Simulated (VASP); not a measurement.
Level of theory: r2SCAN meta-GGA, VASP's PBE PAW potentials (set 64) (plane waves; VASP).

VASP input:

**INCAR**
```
ALGO = Normal
EDIFF = 1E-7
ENCUT = 400
ISIF = 2
ISMEAR = -5
LASPH = T
LCHARG = F
LEFG = T
LMAXMIX = 4
LMIXTAU = T
LORBIT = 11
LREAL = F
LWAVE = F
METAGGA = R2SCAN
NEDOS = 601
NELM = 100
PREC = Accurate
SYSTEM = Se
```

KPOINTS_OPT:
```
k-points along high-symmetry lines
5
Line-mode
Reciprocal
  0.000000   0.000000   0.000000 ! GAMMA
  0.500000   0.000000   0.000000 ! X

  0.500000   0.000000   0.000000 ! X
  0.500000   0.500000   0.000000 ! S

  0.500000   0.500000   0.000000 ! S
  0.000000   0.500000   0.000000 ! Y

  0.000000   0.500000   0.000000 ! Y
  0.000000   0.000000   0.000000 ! GAMMA

  0.000000   0.000000   0.000000 ! GAMMA
  0.000000   0.000000   0.500000 ! Z

  0.000000   0.000000   0.500000 ! Z
  0.500000   0.000000   0.500000 ! U

  0.500000   0.000000   0.500000 ! U
  0.500000   0.500000   0.500000 ! R

  0.500000   0.500000   0.500000 ! R
  0.000000   0.500000   0.500000 ! T

  0.000000   0.500000   0.500000 ! T
  0.000000   0.000000   0.500000 ! Z

  0.500000   0.000000   0.000000 ! X
  0.500000   0.000000   0.500000 ! U

  0.000000   0.500000   0.000000 ! Y
  0.000000   0.500000   0.500000 ! T

  0.500000   0.500000   0.000000 ! S
  0.500000   0.500000   0.500000 ! R
```

POSCAR:
```
Se
1
    4.9712999052     0.0000000000     0.0000000000
    0.0000000000     7.8814283279     0.0000000000
    0.0000000000     0.0000000000     2.7012582868
Se
4
Direct
  0.6707305726   0.3997198593   0.2650541146
  0.3292694274   0.6002801407   0.2650541146
  0.1707305726   0.1002801407   0.7349458854
  0.8292694274   0.8997198593   0.7349458854
```

### KPOINTS
```
Regular mesh
0
G
7 5 13
```

POTCAR, in this order: Se (PBE.64 set). Program: vasp_std.

For a metal the tetrahedron method with Blöchl corrections gives inexact stress and forces.

Problem. What does the run give for the energy per atom (σ→0), largest force, band gap (over mesh and band path)?

Solution. 
```
Quantity                                                              Result
----------------------------------  ----------------------------------------
energy per atom (σ→0)                                        -14111 meV/atom
band gap (over mesh and band path)  none (metal, semimetal or under 0.01 eV)
largest force                                                     0.201 eV/Å
```

OSZICAR:
```
...
DAV:  16    -0.564443703870E+02    0.15343E-03   -0.78104E-05  3064   0.707E-02    0.545E-03
DAV:  17    -0.564444949517E+02   -0.12456E-03   -0.29029E-05  2888   0.487E-02    0.265E-03
DAV:  18    -0.564445052500E+02   -0.10298E-04   -0.16404E-06  2816   0.113E-02    0.114E-03
DAV:  19    -0.564445082629E+02   -0.30129E-05   -0.60968E-07  2832   0.828E-03    0.548E-04
DAV:  20    -0.564445110097E+02   -0.27469E-05   -0.85946E-08  1480   0.325E-03    0.211E-04
DAV:  21    -0.564445110658E+02   -0.56083E-07   -0.30959E-08  1464   0.207E-03
   1 F= -.56444511E+02 E0= -.56444511E+02  d E =0.000000E+00
       N       E                     dE             ncg
```

The structure comes from a computed database's Se entry (P2_12_12); it isn't selenium's usual trigonal form, which is a semiconductor, and how it stands against other phases isn't given here. It was relaxed in an earlier step. The force of 0.201 eV/Å left here suggests that it isn't at a minimum for this run's settings, but the tetrahedron method's inexact forces may add to it.
